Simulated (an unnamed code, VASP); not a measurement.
**Al26N27 (V_Al) in two plane-wave programs**

Wanted: the spread between two codes on one cell, functional and k mesh. Of the first pair: The structure shown is the start of the unnamed-code relaxation below; VASP solves that cell, so the two are compared at the walk's first step.

Program: the unnamed code. Level of theory: plane waves, with VASP 6.6.1 beside it; r2SCAN. Results are calculated unless marked as measured.

## 1. Starting point

The cell holds 53 atoms: 26 Al and 27 N. Its edges and angles: a = 8.991 Å, b = 8.991 Å, c = 8.991 Å, α = 60.0°, β = 60.0°, γ = 60.0°. It derives from AlN (AlN (F-43m)). Nearest the centre at fractional (0.333, 0.667, 0.667): N41 at 1.81 Å, N44 at 1.81 Å, N35 at 1.82 Å, N43 at 1.88 Å, Al15 at 2.95 Å, Al26 at 2.95 Å, Al9 at 2.96 Å, Al3 at 2.96 Å. The cell carries charge −1.

As a file:

```xyz
53
Lattice="0.0000 6.3576 6.3576 6.3576 0.0000 6.3576 6.3576 6.3576 0.0000" Properties=species:S:1:pos:R:3 pbc="T T T"
Al    0.0227    0.0267    0.0357
Al    2.1204    2.1421    0.0444
Al   10.5903    4.2880    6.3588
Al    8.4434    6.3464    2.1548
Al    4.1998    2.1510    2.1189
Al    6.3290    4.2048    2.1429
Al    4.2361    6.3716   10.5480
Al    6.3981    8.4495   10.6066
Al    8.4754    4.2874    4.2483
Al   12.6759    8.4569    8.4530
Al    2.1625    4.2333    2.0948
Al    4.2613    6.3536    2.1635
Al    2.1423    2.1222    4.1942
Al    4.1977    4.2343    4.2097
Al    6.4012    6.3455    4.2596
Al   10.6131    8.4302    6.3637
Al    6.3330    4.2514    6.3160
Al    6.3936   10.5742    4.2654
Al    2.1287    6.3720    4.2853
Al   10.5943    8.5253   10.5839
Al    2.1290    4.2742    6.3241
Al    4.2294    6.3090    6.3498
Al    6.3969    8.4649    6.3291
Al    4.2045    4.2739    8.4672
Al    6.3272    6.3779    8.5109
Al    8.4744    8.4291    8.4618
N     1.0843    1.1005    1.0449
N     3.1651    3.1876    1.0123
N     5.2527    5.3175    1.0511
N     3.1706    1.0907    3.1405
N     5.2901    3.1971    3.2247
N     7.3834    5.3334    3.1890
N     5.3442    1.0745    5.2860
N     7.3706    3.1607    5.2991
N     9.5675    5.3190    5.3309
N     1.0557    3.2282    3.1855
N     3.1562    5.2759    3.2175
N     5.2803    7.4120    3.2253
N     3.1651    3.1766    5.3460
N     5.3173    5.3000    5.3441
N     7.4643    7.4308    5.3076
N     5.3021    3.2190    7.4465
N     7.3720    5.2802    7.4293
N     9.5063    7.4392    7.3838
N     1.0833    5.2575    5.3152
N     3.1982    7.3711    5.2974
N     5.3462    9.5305    5.3097
N     3.2243    5.2788    7.4094
N     5.3299    7.3949    7.3857
N     7.4214    9.4874    7.4262
N     5.3020    5.3452    9.5522
N     7.3771    7.4294    9.5637
N     9.5020    9.5055    9.5171
```

## 2. The unnamed code: relaxation, r2SCAN

The unnamed code runs on its PAW soft_1 files.

The two programs are compared at the cell with which this relaxation starts, whose forces are those of its first step.

input.yaml reads:

```yaml
crystal:
  lattice:
    - [0.0, 2.11918806, 2.11918806]
    - [2.11918806, 0.0, 2.11918806]
    - [2.11918806, 2.11918806, 0.0]
  atoms:
    - { symbol: Al, position: [0.0, 0.0, 0.0] }
    - { symbol: "N", position: [0.25, 0.25, 0.25] }
  supercell: [3, 3, 3]
  defects: [{ vacancy: 34 }]
total_charge: -1
basis:
  ecutwfc: 500
  xc_grid: 2
hamiltonian:
  xc: r2scan
  pseudopotentials: { kind: paw, paw: { folder: soft_1 } }
kpoints:
  mp_grid: { grid: [1, 1, 1], shift: [0.25, 0.25, 0.25] }
magnetization:
  spin_polarized: true
  initial_magnetization: 2
  spin_locking: { lock_magnetization: hard }
scf:
  occupations: { method: fixed }
  max_iter: 60
output:
  forces: true
  charged_corrections: { epsilon: 4.64, static_epsilon: 8.51 }
relax:
  f_tol: 0.02
  max_steps: 80
  random_displacement: { amplitude: 0.05, seed: 8864 }
checkpoint:
  write: "../qm1_M2.relax.run"
  compress: false
  write_wavefunctions: true
  write_every: 100000
```

Command:

```console
dft run input.yaml --threads 8 --pin off --max-ram 15073MiB --backend cpu --events-out ev --progress --plain --runs-dir out
```

Numbers of over 12 decimals in the logs are rounded to 6 here.

Output:

```text
Warning: This run holds its total moment fixed (magnetization.spin_locking.lock_magnetization: hard) and mixes its density by anderson or broyden (scf.mixing.algorithm, typed or taken by auto). Slabs with a fixed moment have converged under broyden above another state at the same moment, at the default mixing steps and at smaller ones, and under scf.lower_state_search: standard, light or off a state that such a mixer [...]
Engine: dft, aarch64-unknown-linux-gnu
Pseudopotentials: kind: paw
Pseudopotential: Al, paw, valence charge 3, recommended cutoff 500 eV (meta_gga), soft_1/Al.paw
Pseudopotential: N, paw, valence charge 5, recommended cutoff 500 eV (meta_gga), soft_1/N.paw
Functional definition: r2SCAN
  parameter k0 = 0.174
  parameter k1 = 0.065
  parameter a1 = 4.9479
  exchange = r2scan_x(k0 = k0, k1 = k1, a1 = a1)
  correlation = r2scan_c
Crystal: 53 atoms, lattice volume = 513.928 Å³
Basis set: ecut = 500 eV, 13107 PW (Γ), exchange–correlation on 144×144×144 points (8 copies of the dense FFT grid, shifted against one another)
Bands: 161, of which v1, the nominal top of the filled ones, is band 107 counted from 1 (106 counted from 0)
Symmetry: 1 space group operations
k-points: 1
Non-local potential: Al, projectors of the file, l = 0: 2, l = 1: 2, l = 2: 1
Non-local potential: N, projectors of the file, l = 0: 2, l = 1: 2, l = 2: 1
PAW form: soft (Blöchl's): semilocal exchange-correlation on the pseudo side does not see the compensation charge
PAW frozen core: Al, regenerated for the run's functional (the file was generated under x = pbe(κ = 0.804, μ = 0.219515), c = pbe(β = 0.066725))
PAW frozen core: N, regenerated for the run's functional (the file was generated under x = pbe(κ = 0.804, μ = 0.219515), c = pbe(β = 0.066725))
PAW one-centre angular grid: Al, 302 points (default); XC on 160 Gauss nodes
PAW one-centre angular grid: N, 302 points (default); XC on 160 Gauss nodes
Initial density: superposition of atomic densities (chi_scale 0.1, normalization cell, long waves kept (reshape's long-wave potential 0.14 eV rms))
Starting moments: Σ|m| = 2 μB on 53 of 53 sites
Initial wavefunctions: pseudopotential atomic-orbital guess
Functional: x = r2scan, c = r2scan; τ floored in thin density (d = 2e-4 eV/Å³)
SCF iter   1: F=—  HF=-24529.014247 eV  |F-HF|=—  |Δ(HF+E_count)|=         —  Δρ=7.47e-2 (↑7.33e-2 ↓7.47e-2)  dr2=1.26e2  dr2_τ=4.12e0  dr2_m=8.91e-1  M=2.000 μB ∫|m|=2.027 μB  β_m=1.20  ethr=3.10e-3  ⟨swp⟩=5.0  Hψ=1062  notcnv=0  defer=98
preconditioner: auto → Resta (q_TF=auto, 2.358 Å⁻¹)  ε∞=3.3  [insulator: Δε(μ)=0.116 eV  Ē_g=15.851 eV  n_scr=112 (ndim 8)  ℏωp=24.0 eV  f_vac=0.000  ε∞_Penn≈3.3]
spin=Collinear: Resta preconditioning applied to the charge; magnetization (m = ρ↑ − ρ↓) channel mixes plain (no charge-response kernel on spin).
SCF iter   2: F=—  HF=-24505.442874 eV  |F-HF|=—  |Δ(HF+E_count)|=    2.36e1  Δρ=3.91e-2 (↑3.91e-2 ↓3.90e-2)  dr2=3.65e1  dr2_τ=2.84e-1  dr2_m=9.65e-3  M=2.000 μB ∫|m|=2.231 μB  β_m=1.20  ethr=3.10e-3  ⟨swp⟩=3.0  Hψ=563  notcnv=0  defer=103  κ⁻¹=1.0e0(r=1)
SCF iter   3: F=—  HF=-24500.685922 eV  |F-HF|=—  |Δ(HF+E_count)|=    4.76e0  Δρ=1.95e-2 (↑1.87e-2 ↓1.95e-2)  dr2=4.64e0  dr2_τ=5.76e-2  dr2_m=4.84e-2  M=2.000 μB ∫|m|=2.319 μB  β_m=1.20  ethr=3.10e-3  ⟨swp⟩=3.0  Hψ=510  notcnv=0  defer=102  κ⁻¹=7.4e-2(r=2)
SCF iter   4: F=—  HF=-24501.167464 eV  |F-HF|=—  |Δ(HF+E_count)|=   4.82e-1  Δρ=1.50e-2 (↑1.28e-2 ↓1.50e-2)  dr2=2.40e0  dr2_τ=2.93e-2  dr2_m=4.95e-2  M=2.000 μB ∫|m|=2.310 μB  β_m=1.20  ethr=2.17e-3  ⟨swp⟩=2.0  Hψ=370  notcnv=0  defer=104  κ⁻¹=7.5e-3(r=3)
SCF iter   5: F=—  HF=-24501.211704 eV  |F-HF|=—  |Δ(HF+E_count)|=   4.42e-2  Δρ=1.11e-2 (↑7.03e-3 ↓1.11e-2)  dr2=1.47e0  dr2_τ=1.62e-2  dr2_m=7.88e-2  M=2.000 μB ∫|m|=2.296 μB  β_m=1.20  ethr=1.12e-3  ⟨swp⟩=2.5  Hψ=455  notcnv=0  defer=103  κ⁻¹=3.9e-3(r=4)
SCF iter   6: F=—  HF=-24501.221915 eV  |F-HF|=—  |Δ(HF+E_count)|=   1.02e-2  Δρ=1.09e-2 (↑6.20e-3 ↓1.09e-2)  dr2=1.36e0  dr2_τ=1.35e-2  dr2_m=7.90e-2  M=2.000 μB ∫|m|=2.297 μB  β_m=1.20  ethr=6.86e-4  ⟨swp⟩=2.0  Hψ=449  notcnv=0  defer=103  κ⁻¹=9.0e-4(r=5)
SCF iter   7: F=—  HF=-24501.291122 eV  |F-HF|=—  |Δ(HF+E_count)|=   6.92e-2  Δρ=1.32e-2 (↑3.98e-3 ↓1.32e-2)  dr2=1.28e0  dr2_τ=2.96e-2  dr2_m=2.29e-1  M=2.000 μB ∫|m|=2.336 μB  β_m=1.20  ethr=6.34e-4  ⟨swp⟩=2.0  Hψ=452  notcnv=0  defer=103  κ⁻¹=4.6e-4(r=6)
[...]
atom  43  N     -0.00087012    -0.00322722     0.00146693
  atom  44  Al    -0.00069464     0.00321742     0.00162380
  atom  45  N     -0.00412498     0.00203080     0.00277957
  atom  46  Al    -0.00256053    -0.00029970    -0.00203230
  atom  47  N     -0.00011233    -0.00013266     0.00066095
  atom  48  Al    -0.00259235    -0.00092357    -0.00025727
  atom  49  N      0.00594576     0.00649593    -0.00465184
  atom  50  Al    -0.00442150    -0.00354656    -0.00009157
  atom  51  N      0.00060047    -0.00132000     0.00036153
  atom  52  Al    -0.00440690     0.00630171     0.00779315
  atom  53  N     -0.00156658    -0.00699387    -0.00623642
  max |Σ_I F_I| component: 1.55e-2 eV/Å
--- Charged-cell corrections in eV (Makov–Payne, q = -1.000 e, ε = 8.510) ---
  F (periodic)     = -24503.757296  (uncorrected; the corrections below are reported, never added to it)
  E_corr1          = +0.305069  (monopole, q²α_M/2εL)
  F Makov-Payne    = -24503.452227  (F + E_corr1; no measured alignment; for a localised charge, not one spread in a band: unchecked)
  no potential alignment in this run, which stands beside a crystal: run the host's input off dft write-host-input, and read the two finished runs by dft place-levels (neither reads a slab, a wire or a sheet, whose cell leaves a vacuum)
--- Band table (eV) ---
  k-point 0 ↑: bands = [... 103 lower, 7.2751, 7.2759, 7.5555, 7.5559, 8.5985, 12.6804, 12.7419, 12.7420, ... 50 higher]
  k-point 0 ↓: bands = [... 103 lower, 7.4536, 7.4541, 8.8674, 9.3204, 9.3219, 12.6878, 12.7527, 12.7529, ... 50 higher]
--- Relaxed structure (7 steps of the walk, 6 accepted, 0 SCFs on fresh bases) ---
  F+E_penalty+E_count = -24503.75729582 eV   max|allowed force component| = 7.945e-3 eV/Å
  atoms:
    - { symbol: Al, position: [0.0015513, -0.000432265, -0.000639301] }
    - { symbol: N, position: [0.084159, 0.083840, 0.083701] }
    - { symbol: Al, position: [0.00094561, -0.000373093, 0.333674] }
    - { symbol: N, position: [0.083685, 0.084774, 0.416381] }
    - { symbol: Al, position: [0.00461414, 1.3151088561540788e-5, 0.665295] }
    - { symbol: N, position: [0.084216, 0.084873, 0.749933] }
    - { symbol: Al, position: [0.000967723, 0.333816, -0.000629341] }
    - { symbol: N, position: [0.083674, 0.416544, 0.084529] }
    - { symbol: Al, position: [0.000666114, 0.333595, 0.333360] }
    - { symbol: N, position: [0.084033, 0.417031, 0.416747] }
    - { symbol: Al, position: [0.000382746, 0.333305, 0.666643] }
    - { symbol: N, position: [0.083461, 0.416344, 0.749938] }
    - { symbol: Al, position: [0.00462511, 0.665444, -0.000168483] }
    - { symbol: N, position: [0.084234, 0.750128, 0.084638] }
    - { symbol: Al, position: [0.000422914, 0.666928, 0.333072] }
    - { symbol: N, position: [0.083466, 0.750184, 0.416181] }
    - { symbol: Al, position: [0.00134337, 0.665195, 0.665035] }
    - { symbol: N, position: [0.066591, 0.755139, 0.754938] }
    - { symbol: Al, position: [0.334936, -0.000812715, -0.000883475] }
    - { symbol: N, position: [0.416967, 0.084266, 0.084124] }
    - { symbol: Al, position: [0.332594, 4.3762525791912754e-5, 0.337251] }
    - { symbol: N, position: [0.417216, 0.084858, 0.416899] }
    - { symbol: Al, position: [0.335930, -0.00803234, 0.668610] }
    - { symbol: N, position: [0.416672, 0.084546, 0.749368] }
    - { symbol: Al, position: [0.332599, 0.337409, -0.000148573] }
    - { symbol: N, position: [0.417207, 0.417076, 0.084654] }
    - { symbol: Al, position: [0.333940, 0.333285, 0.333098] }
    - { symbol: N, position: [0.417186, 0.416343, 0.416216] }
    - { symbol: Al, position: [0.332314, 0.334151, 0.665073] }
    - { symbol: N, position: [0.422360, 0.399119, 0.755061] }
    - { symbol: Al, position: [0.335967, 0.668797, -0.00828632] }
    - { symbol: N, position: [0.416695, 0.749463, 0.084419] }
    - { symbol: Al, position: [0.332315, 0.665179, 0.334023] }
    - { symbol: N, position: [0.422400, 0.755250, 0.398891] }
    - { symbol: N, position: [0.419378, 0.752223, 0.751981] }
    - { symbol: Al, position: [0.667362, 0.000177596, 0.00010224] }
    - { symbol: N, position: [0.751038, 0.083854, 0.083809] }
    - { symbol: Al, position: [0.666648, -0.000457717, 0.334320] }
    - { symbol: N, position: [0.750956, 0.083839, 0.416928] }
    - { symbol: Al, position: [0.666406, -0.000817927, 0.667682] }
    - { symbol: N, position: [0.751528, 0.084197, 0.749678] }
    - { symbol: Al, position: [0.666649, 0.334361, -0.000551129] }
    - { symbol: N, position: [0.750977, 0.416927, 0.083766] }
    - { symbol: Al, position: [0.666634, 0.333823, 0.333737] }
    - { symbol: N, position: [0.751806, 0.416559, 0.416442] }
    - { symbol: Al, position: [0.667165, 0.337383, 0.665347] }
    - { symbol: N, position: [0.751944, 0.417039, 0.749999] }
    - { symbol: Al, position: [0.666430, 0.667698, -0.00084166] }
    - { symbol: N, position: [0.751519, 0.749764, 0.084096] }
    - { symbol: Al, position: [0.667201, 0.665459, 0.337291] }
    - { symbol: N, position: [0.751983, 0.750099, 0.416949] }
    - { symbol: Al, position: [0.659102, 0.668752, 0.668662] }
    - { symbol: N, position: [0.751786, 0.749448, 0.749415] }
```

Run time: 3 min. Hardware: 8 threads of Arm Neoverse N1, shared host; peak memory 1.7 GiB.

In the SCF lines HF is the Harris–Foulkes energy and dr2 the Hartree energy of the density residual, in eV; the loop may stop once dr2 is under the threshold and the program's other checks hold. Hψ counts applications of the Hamiltonian.

## 3. VASP: single point, r2SCAN, start cell, pair 1

The same cell, functional and mesh now go to VASP, with its own data sets.

Lines of VASP's logs that name or quote its potential files are left out.

INCAR reads:

```
SYSTEM = Al26N27
PREC = Accurate
ENCUT = 580
EDIFF = 1E-06
NELM = 200
ISMEAR = 0
SIGMA = 0.01
LREAL = Auto
ALGO = Normal
METAGGA = R2SCAN
LASPH = .TRUE.
NELECT = 214
NBANDS = 144
ISPIN = 2
MAGMOM = 0 0 -0 0 -0 -0 -0 -0 -0 -0 -0 0 -0 -0 -0 0 -0 -0 0 -0 0 0 -0 -0 -0 0 -0 -0 -0 -0 -0 -0 -0 -0 0.42 0.06 -0 0.02 -0 -0 0.42 0.02 0.42 0.01 -0 -0 0.06 -0 -0 -0 0.06 -0 0.02
LORBIT = 11
LWAVE = .FALSE.
LCHARG = .FALSE.
ISIF = 2
ISYM = 0
NUPDOWN = 2
GGA_COMPAT = .FALSE.
LMIXTAU = .TRUE.
NCORE = 2
```

POSCAR reads:

```
Al26N27
1.0
    0.0000000000      6.3575641672      6.3575641672
    6.3575641672      0.0000000000      6.3575641672
    6.3575641672      6.3575641672      0.0000000000
Al N
26 27
Direct
    0.0031179394      0.0024956885      0.0010756478
    0.0051990038      0.0017871625      0.3317410481
    0.0044468289      0.9957433383      0.6700314598
    0.0045434854      0.3343885243      0.9937061587
    0.0055093427      0.3277728616      0.3328210214
    0.0014706104      0.3355864674      0.6599221635
    0.9975139063      0.6616132200      0.0046952731
    0.9955048822      0.6728372514      0.3335365471
    0.0047405735      0.6634806019      0.6696324863
    0.3329946729      0.9966005848      0.9972217347
    0.3276080973      0.0018880659      0.3382642225
    0.3347054696      0.0055918429      0.6646769720
    0.3282741542      0.3314384164      0.0055368690
    0.3339528228      0.3281960583      0.3320657794
    0.3306174259      0.3393811597      0.6674855949
    0.3288006924      0.6721586110      0.9972089153
    0.3330204689      0.6604420954      0.3356963365
    0.6642511014      0.0066678053      0.9989959991
    0.6707450193      0.0032999274      0.3315298823
    0.6696657537      0.9951138519      0.6712982972
    0.6660799464      0.3286563761      0.0062221944
    0.6629406938      0.3358367991      0.3294194042
    0.6604026148      0.3351168693      0.6710743121
    0.6713753708      0.6604597122      0.0008759644
    0.6733380722      0.6653625333      0.3298618692
    0.6619308731      0.6690532550      0.6639061579
    0.0834494133      0.0808987509      0.0896513169
    0.0813816403      0.0778478969      0.4199982776
    0.0877569593      0.0775730275      0.7486423062
    0.0834091463      0.4105679363      0.0881496412
    0.0889950121      0.4182212605      0.4138785596
    0.0895764455      0.4120228961      0.7493292832
    0.0799366686      0.7515165202      0.0890821524
    0.0856673225      0.7478451456      0.4114905381
    0.0851256843      0.7533940475      0.7515099926
    0.4213845003      0.0796698211      0.0863851289
    0.4197604507      0.0863371545      0.4101059669
    0.4213082919      0.0860053451      0.7445509594
    0.4213524126      0.4195383530      0.0783111247
    0.4189328538      0.4216496176      0.4147174029
    0.4147906227      0.4200611948      0.7540186578
    0.4218129663      0.7494706895      0.0845197918
    0.4197713825      0.7488057336      0.4107635301
    0.4181435578      0.7432816053      0.7519885564
    0.7463047757      0.0897397942      0.0806588005
    0.7448029427      0.0884392961      0.4146184656
    0.7466723693      0.0885110217      0.7524110452
    0.7442983469      0.4211437635      0.0860132097
    0.7432709094      0.4184466613      0.4199014638
    0.7465197952      0.4215643648      0.7457735975
    0.7546479868      0.7478449096      0.0861178882
    0.7562596104      0.7480386945      0.4123282017
    0.7487624780      0.7482084923      0.7463898712
```

KPOINTS reads:

```
Points of the shifted mesh
1
Reciprocal
 0.2500000000  0.2500000000  0.2500000000 1
```

The projector-augmented-wave data sets are Al and N (PBE family, release 64).

Command:

```console
mpirun -np 8 vasp_std
```

Output:

```text
[banner, memory and clock lines left out]
running    8 mpi-ranks, on    1 nodes
[...]
|                                                                             |
|               ----> ADVICE to this user running VASP <----                  |
|                                                                             |
|     You enforced a specific xc type in the INCAR file but a different       |
|     [... a line on the potential file left out ...]
|     I HOPE YOU KNOW WHAT YOU ARE DOING!                                     |
|                                                                             |

 LDA part: xc-table for (None), standard interpolation
 POSCAR, INCAR and KPOINTS ok, starting setup
[...]
entering main loop
       N       E                     dE             d eps       ncg     rms          rms(c)
DAV:   1     0.895206571283E+03    0.89521E+03   -0.11167E+05   576   0.153E+03
DAV:   2    -0.500038956972E+03   -0.13952E+04   -0.13298E+04   720   0.311E+02
DAV:   3    -0.603980825244E+03   -0.10394E+03   -0.10281E+03   680   0.928E+01
DAV:   4    -0.605528543400E+03   -0.15477E+01   -0.15444E+01   656   0.118E+01
DAV:   5    -0.605557212047E+03   -0.28669E-01   -0.28654E-01   704   0.152E+00BRMIX: very serious problems
 the old and the new charge density differ
 old charge density:   213.00000 new  214.00000
    0.491E+01
DAV:   6    -0.502154345103E+03    0.10340E+03   -0.22466E+02   656   0.353E+01    0.221E+01
DAV:   7    -0.481465197244E+03    0.20689E+02   -0.13074E+01   640   0.109E+01    0.139E+01
DAV:   8    -0.483308102124E+03   -0.18429E+01   -0.13214E+01   672   0.113E+01    0.756E+00
DAV:   9    -0.482853778217E+03    0.45432E+00   -0.64219E+00   664   0.661E+00    0.843E+00
[...]
DAV:  24    -0.486199469801E+03   -0.11659E-05   -0.89070E-06   640   0.101E-02    0.472E-03
DAV:  25    -0.486199471244E+03   -0.14438E-05   -0.13518E-06   376   0.454E-03    0.281E-03
DAV:  26    -0.486199471839E+03   -0.59460E-06   -0.78690E-07   360   0.340E-03
   1 F= -.48619947E+03 E0= -.48619947E+03  d E =-.118806E-17  mag=     2.0000
```

OUTCAR, selected parts (step 3):

```text
  FREE ENERGIE OF THE ION-ELECTRON SYSTEM (eV)
  ---------------------------------------------------
  free  energy   TOTEN  =      -486.1994718389 eV

  energy  without entropy=     -486.1994718389  energy(sigma->0) =     -486.19947184

 magnetization (x)
# of ion       s       p       d       tot
------------------------------------------
    1        0.000  -0.000   0.000   0.000
    2        0.000   0.000   0.000   0.000
    3       -0.001   0.001   0.000  -0.000
    4        0.000   0.000   0.000   0.000
    5       -0.000  -0.000   0.000  -0.000
    6       -0.000  -0.000   0.000  -0.000
    7       -0.001   0.001   0.000  -0.001
    8       -0.000  -0.000   0.000  -0.000
    9       -0.001  -0.002   0.000  -0.003
   10       -0.000  -0.000   0.000  -0.001
   11       -0.003  -0.003   0.000  -0.005
   12        0.000   0.002   0.000   0.002
   13       -0.002  -0.002   0.000  -0.004
[...]
--------------------------------------------------
tot          0.067   1.373   0.000   1.440
```

The cell is charged against a uniform background.

The run ends at a pressure of 25.90 GPa, with forces up to 3.2 eV/Å.

(Continued in part 2 of 2.)

[Lines on the potential files, build, host, timing and source positions are cut from VASP's logs without a mark.]

[Logs are printed without paths, hosts, clocks, repeated set-up lines and the standing remarks that a program may print on its own settings, such as how far it seeks lower states.]

[Hosts, paths, dates, database ids (printed as entryN), source tags and the programs' standing remarks are cut or masked in the printed files.]

[VASP runs that did not converge can be left out without a line of their own.]
